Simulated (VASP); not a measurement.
Runs of VASP 6.6.1 on HfGe. It takes space group P-6m2 (No. 187, hexagonal). Conventional cell: a = 3.934 Å, b = 3.934 Å, c = 3.510 Å, α = 90.00°, β = 90.00°, γ = 120.00°. Around Hf (site symmetry -6m2) lie 3 Ge at 2.27 Å. Around Ge (site symmetry -6m2) lie 3 Hf at 2.27 Å. The cell was built by a generator and needn't be a form met in nature.

```tsv
task	level	cell	k mesh	cutoff (eV)	smearing	grid for exact exchange (PRECFOCK)	mesh quality	gap on the mesh (eV)	pressure (GPa)	relaxed volume (Å³/atom)
single point	HSE03	as given	4 × 4 × 4	520	gaussian 0.05 eV	Fast	coarse	none	37.0	-
relaxation of cell and atoms	RPBE	relaxed	8 × 8 × 8	600	gaussian 0.05 eV	-	not flagged	0.08	0.0	28.18
single point	PBE	as given	8 × 8 × 8	520	fermi-dirac 0.05 eV	-	not flagged	none	37.0	-
relaxation of cell and atoms	PBE	relaxed	8 × 8 × 8	600	gaussian 0.05 eV	-	not flagged	none	0.0	(a)
```

Alike in all rows: potentials or basis VASP PAW PBE potentials, release 64 (Hf_pv, Ge_d); no spin polarisation.

Problem. Fill in the values left out.

Solution. (a) 27.30.

Caveats: some runs use coarse meshes; the pressure on the cell as given is tens of GPa (some runs); the PAW data sets were made with another functional, which shifts forces and pressure a little (some runs); the volume moved by over 15 % at a fixed basis, so the end points are rough (some runs); spin-orbit coupling is left out, which moves the levels of the heavy elements (some runs).

A k mesh can miss the band edges, and the runs leave out spin-orbit coupling on Ge, Hf.

A gap of «none» marks a metal or a gap under the smearing width.

Wall time of the runs with 2 atoms in the input: PBE single point, 28 s; RPBE cell relaxation, 3 min; PBE cell relaxation, 3 min; HSE03 single point, 5.9 min. They ran on one MPI rank of Intel Xeon Platinum 8488C (Sapphire Rapids). Launch command: `mpirun -np 1 vasp_std > vasp.out`. The times give a sense of scale, and aren't a controlled comparison. The hosts were shared with other jobs, which can slow a run.
